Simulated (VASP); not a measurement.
**CdTe in VASP 6.6.1, single-point calculation**

INCAR

```
ISMEAR = 0
GGA = CA
LASPH = .TRUE.
NELM = 4
PREC = Accurate
LCHARG = .FALSE.
LREAL = .FALSE.
EDIFF = 1E-7
ISIF = 2
SIGMA = 0.01
IBRION = -1
NSW = 0
NBANDS = 16
ENCUT = 520
LWAVE = .FALSE.
```

KPOINTS

```
KPOINTS created by Atomic Simulation Environment
0
Gamma
6 6 6
0 0 0
```

POSCAR

```
Cd Te
 1.0000000000000000
     0.0000000000000000    3.2799551176437878    3.2799551176437878
     3.2799551176437878    0.0000000000000000    3.2799551176437878
     3.2799551176437878    3.2799551176437878    0.0000000000000000
 Cd  Te
   1   1
Cartesian
  0.0000000000000000  0.0000000000000000  0.0000000000000000
  1.6399775588218934  1.6399775588218934  1.6399775588218934
```

The recommended LDA PAW datasets give the neutral cell 18 valence electrons.

Command

```
mpirun -np 1 vasp_std
```

OSZICAR

```
N       E                     dE             d eps       ncg     rms          rms(c)
DAV:   1     0.100463218414E+03    0.10046E+03   -0.82714E+03   520   0.972E+02
DAV:   2    -0.253607995222E+01   -0.10300E+03   -0.97657E+02   584   0.238E+02
DAV:   3    -0.621873547558E+01   -0.36827E+01   -0.36769E+01   648   0.467E+01
DAV:   4    -0.625330401820E+01   -0.34569E-01   -0.34567E-01   736   0.397E+00
   1 F= -.62533040E+01 E0= -.62533040E+01  d E =-.133668E-12
```

Standard output (part)

```
POSCAR found type information on POSCAR CdTe
 POSCAR found :  2 types and       2 ions
 LDA part: xc-table for (Slater(with rela. corr.)+CA(PZ))
 , standard interpolation
 POSCAR, INCAR and KPOINTS ok, starting setup
 WAVECAR not read
 entering main loop
|     The electronic self-consistency was not achieved in the given           |
|     number of steps (NELM). The forces and other quantities evaluated       |
|     might not be reliable so examine the results carefully. If you find     |
|     spurious results, we suggest increasing NELM, if you were close to      |
|     convergence or switching to a different ALGO or adjusting the           |
|     density mixing parameters otherwise.                                    |
```

It didn't converge.

Task: What is wrong with this input?

Result: Too few electronic steps. It didn't converge.

Time and hardware: the VASP run behind this (2 atoms in its input) lasted 2.7 s of wall time on one MPI rank of Intel Xeon 6975P-C. The host was shared, so the time is rough.
